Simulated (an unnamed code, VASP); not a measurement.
# Cross-check of CF (F-CC-F chair bilayer, AB) between VASP and the unnamed code, part 2 of 2

Aim: how closely do two programs agree when they are given the same cell, functional and k mesh? Of the first pair: The structure shown is the start of the unnamed-code relaxation below; VASP solves that cell, so the two are compared at the walk's first step.

VASP 6.6.1 and the unnamed code.

So far: The starting structure; the unnamed code: relaxation, PBE with D3(BJ); VASP: single point, PBE with D3(BJ), start cell, pair 1.

### 4. Comparison

Known differences besides the potentials themselves: the unnamed code cuts the interaction across the vacuum, VASP repeats the sheet with a dipole correction (LDIPOL); the cutoff is 420 eV in the unnamed code and 520 eV in VASP. Total energies have different zeros and are not compared.

Forces (eV/Å; atoms numbered as in POSCAR):

| atom | unnamed code x, y, z | VASP x, y, z |
| --- | --- | --- |
| F1 | 0.000, 0.000, -1.754 | 0.000, 0.000, -2.215 |
| F2 | 0.000, 0.000, 1.737 | 0.000, 0.000, 2.197 |
| F3 | 0.000, 0.000, -1.737 | 0.000, 0.000, -2.197 |
| F4 | 0.000, 0.000, 1.754 | 0.000, 0.000, 2.215 |
| C5 | 0.000, 0.000, 1.190 | 0.000, 0.000, 1.582 |
| C6 | 0.000, 0.000, -1.176 | 0.000, 0.000, -1.568 |
| C7 | 0.000, 0.000, 1.176 | 0.000, 0.000, 1.568 |
| C8 | 0.000, 0.000, -1.190 | 0.000, 0.000, -1.582 |

The forces differ by 247 meV/Å r.m.s., which is 22.3 % of the r.m.s. force of 1.107 eV/Å (both taken over all components). Where the cell holds vacuum, a pressure given here is an average over it and none of the material.

### 5. The unnamed code: relaxation, PBE with D3(BJ)

This run makes the geometry at which the two programs are then compared.

The structure compared here is the end of the unnamed-code relaxation.

This is the run of step 2 again, met here at its other cell.

### 6. VASP: single point, PBE with D3(BJ), relaxed cell, pair 2

The same cell, functional, mesh and smearing now go to VASP, with its own data sets.

INCAR

```
SYSTEM = CF
PREC = Accurate
ENCUT = 520
EDIFF = 1E-06
NELM = 120
ISMEAR = -1
SIGMA = 0.05
LREAL = .FALSE.
ALGO = Normal
GGA = PE
IVDW = 12
NBANDS = 30
LORBIT = 11
LWAVE = .FALSE.
LCHARG = .FALSE.
ISIF = 2
LDIPOL = .TRUE.
IDIPOL = 3
DIPOL = 0.5 0.5 0.299
LVHAR = .TRUE.
LASPH = .TRUE.
GGA_COMPAT = .FALSE.
EFERMI = MIDGAP
NELMDL = -8
KPAR = 2
```

POSCAR

```
CF
1.0
    2.5978589584      0.0000000000      0.0000000000
   -1.2989294792      2.2498118534      0.0000000000
    0.0000000000      0.0000000000     41.8666666741
F C
4 4
Direct
    0.6666666667      0.3333333333      0.1894091626
    0.3333333333      0.6666666667      0.2666722138
    0.0000000000      0.0000000000      0.3312577224
    0.6666666667      0.3333333333      0.4085207737
    0.6666666667      0.3333333333      0.2221667533
    0.3333333333      0.6666666667      0.2339217991
    0.0000000000      0.0000000000      0.3640081371
    0.6666666667      0.3333333333      0.3757631829
```

KPOINTS

```
Automatic mesh
0
Gamma
12 12 1
0 0 0
```

PAW data sets: F and C (PBE family, release 64).

Started as:

```sh
$ mpirun -np 2 vasp_std
```

Numbers of over 12 decimals in the logs are rounded to 6 here.

What it wrote:

```text
[... set-up lines as in an earlier step ...]
 entering main loop
       N       E                     dE             d eps       ncg     rms          rms(c)
DAV:   1     0.403839086860E+03    0.40384E+03   -0.20622E+04  1284   0.120E+03
DAV:   2    -0.106236077254E+02   -0.41446E+03   -0.39129E+03  1604   0.304E+02
DAV:   3    -0.517332409987E+02   -0.41110E+02   -0.40990E+02  1500   0.109E+02
DAV:   4    -0.522389898340E+02   -0.50575E+00   -0.50425E+00  1488   0.141E+01
[...]
DAV:  20    -0.504365927155E+02   -0.85415E-05   -0.57099E-07  1188   0.346E-03    0.503E-04
DAV:  21    -0.504365945066E+02   -0.17911E-05   -0.79931E-08  1078   0.132E-03    0.421E-04
DAV:  22    -0.504365953276E+02   -0.82098E-06   -0.26391E-08  1000   0.993E-04
   1 F= -.51081772E+02 E0= -.51081772E+02  d E =-.685627E-14
```

Hardware: 2 MPI ranks of Intel Xeon Platinum 8488C (Sapphire Rapids), shared host.

From OUTCAR (step 6):

```text
 Edisp (eV)   -0.64518

  Total      -0.10316    -0.10316     1.97082     0.00000    -0.00000    -0.00000
  in kB      -0.67544    -0.67544    12.90412     0.00000    -0.00000    -0.00000
  external pressure =        3.85 kB  Pullay stress =        0.00 kB

 POSITION                                       TOTAL-FORCE (eV/Angst)
 -----------------------------------------------------------------------------------
      1.29893      0.74994      7.92993         0.000000     -0.000000     -0.389853
     -0.00000      1.49987     11.16468        -0.000000     -0.000000      0.389240
      0.00000      0.00000     13.86866         0.000000      0.000000     -0.389240
      1.29893      0.74994     17.10340         0.000000      0.000000      0.389853
      1.29893      0.74994      9.30138        -0.000000      0.000000      0.338306
     -0.00000      1.49987      9.79353        -0.000000      0.000000     -0.338778
      0.00000      0.00000     15.23981         0.000000      0.000000      0.338778
      1.29893      0.74994     15.73195         0.000000      0.000000     -0.338306
 -----------------------------------------------------------------------------------
    total drift:                               -0.000000      0.000001     -0.000008

  FREE ENERGIE OF THE ION-ELECTRON SYSTEM (eV)
  ---------------------------------------------------
  free  energy   TOTEN  =       -51.0817720414 eV

  energy  without entropy=      -51.0817720414  energy(sigma->0) =      -51.08177204

[... 1 part as in an earlier step ...]

[... 2 further parts left out ...]
[key lines of the parts left out:]
E-fermi :  -3.5152
```

### 7. Side by side

Both answers:

| quantity | unnamed code | VASP | difference |
| --- | --- | --- | --- |
| gap on the k mesh (eV) | 3.089 | 3.044 | +0.045 |

Forces (eV/Å; atoms numbered as in POSCAR):

| atom | unnamed code x, y, z | VASP x, y, z |
| --- | --- | --- |
| F1 | 0.000, 0.000, 0.000 | 0.000, 0.000, -0.390 |
| F2 | 0.000, 0.000, 0.000 | 0.000, 0.000, 0.389 |
| F3 | 0.000, 0.000, 0.000 | 0.000, 0.000, -0.389 |
| F4 | 0.000, 0.000, 0.000 | 0.000, 0.000, 0.390 |
| C5 | 0.000, 0.000, 0.000 | 0.000, 0.000, 0.338 |
| C6 | 0.000, 0.000, 0.000 | 0.000, 0.000, -0.339 |
| C7 | 0.000, 0.000, 0.000 | 0.000, 0.000, 0.339 |
| C8 | 0.000, 0.000, 0.000 | 0.000, 0.000, -0.338 |

The forces differ by 211 meV/Å r.m.s., where the r.m.s. force is 0.000 eV/Å in the unnamed code and 0.211 eV/Å in VASP: the atoms lie near their places of rest in the unnamed code, so a percentage would say little (all taken over all components). A gap on the mesh is an upper bound, since the band edges may lie between its points. Where the cell holds vacuum, a pressure given here is an average over it and none of the material.

### 8. Summary of results

```json
{
 "r.m.s. force difference (single point, PBE with D3(BJ), start cell, pair 1)": "22 % of the r.m.s. force",
 "r.m.s. force difference (single point, PBE with D3(BJ), relaxed cell, pair 2)": "100 % of the r.m.s. force",
 "difference in gap on the k mesh (single point, PBE with D3(BJ), relaxed cell, pair 2)": "0.045 eV"
}
```

In words: The r.m.s. force difference is 100 % of the r.m.s. force (single point, PBE with D3(BJ), relaxed cell, pair 2), beyond the 3 % picked in this series as the mark of a large difference. What causes the difference of the single point, PBE with D3(BJ), start cell, pair 1 pair stays open here. What causes the difference of the single point, PBE with D3(BJ), relaxed cell, pair 2 pair stays open here. Such differences can come from data sets, numerical settings and the points named under the comparisons, not from the functional's error against experiment.

[Lines on the potential files, build, host, timing and source positions are cut from VASP's logs without a mark.]

[Logs are printed without paths, hosts, clocks, repeated set-up lines and the standing remarks that a program may print on its own settings, such as how far it seeks lower states.]

[Hosts, paths, dates, database ids (printed as entryN), source tags and the programs' standing remarks are cut or masked in the printed files.]

[VASP runs that did not converge can be left out without a line of their own.]
